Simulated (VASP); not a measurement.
A convergence study with VASP on InAs (zinc blende): one setting is varied, all else stays as given below, so the limit is that of these other settings.

```
CELL_PARAMETERS angstrom
      0.00000     3.03000     3.03000
      3.03000     0.00000     3.03000
      3.03000     3.03000     0.00000
ATOMIC_POSITIONS crystal
  In 0.00000 0.00000 0.00000
  As 0.25000 0.25000 0.25000
```

The numbers are results of PBEsol GGA, VASP's PBE PAW potentials (set 64) (plane waves; VASP), not measurements. The tightest run used: 550 eV cut-off, 17×17×17 Γ-centred mesh, tetrahedra with Blöchl corrections, potentials In_d As.

The settings run are 3×3×3 mesh; 4×4×4 mesh; 5×5×5 mesh; 6×6×6 mesh; 7×7×7 mesh; 8×8×8 mesh; 9×9×9 mesh; 10×10×10 mesh; 11×11×11 mesh; 12×12×12 mesh; 13×13×13 mesh; 14×14×14 mesh; 15×15×15 mesh; 16×16×16 mesh; 17×17×17 mesh. From which on does the energy per atom stay within 0.001 eV/atom of the tightest run?

From 10×10×10 mesh on: it is off by 0.0006 there and by no more than 0.001 in any finer run, while 9×9×9 mesh is off by 0.0011.
| setting | E (eV/atom) | pressure (GPa) | irreducible k-points | difference judged (eV/atom) |
|---|---|---|---|---|
| 3×3×3 mesh | -4.0084 | 2.69 | 4 | 0.2360 |
| 4×4×4 mesh | -4.1727 | 1.43 | 8 | 0.0716 |
| 5×5×5 mesh | -4.2188 | 1.07 | 10 | 0.0255 |
| 6×6×6 mesh | -4.2341 | 0.95 | 16 | 0.0102 |
| 7×7×7 mesh | -4.2398 | 0.90 | 20 | 0.0045 |
| 8×8×8 mesh | -4.2422 | 0.88 | 29 | 0.0021 |
| 9×9×9 mesh | -4.2432 | 0.87 | 35 | 0.0011 |
| 10×10×10 mesh | -4.2437 | 0.87 | 47 | 0.0006 |
| 11×11×11 mesh | -4.2440 | 0.87 | 56 | 0.0003 |
| 12×12×12 mesh | -4.2441 | 0.86 | 72 | 0.0002 |
| 13×13×13 mesh | -4.2442 | 0.86 | 84 | 0.0001 |
| 14×14×14 mesh | -4.2443 | 0.86 | 104 | 0.0001 |
| 15×15×15 mesh | -4.2443 | 0.86 | 120 | 0.0000 |
| 16×16×16 mesh | -4.2443 | 0.86 | 145 | 0.0000 |
| 17×17×17 mesh | -4.2443 | 0.86 | 165 | 0.0000 |

The compound is InAs in the zinc blende structure. The cell was not relaxed at this level.
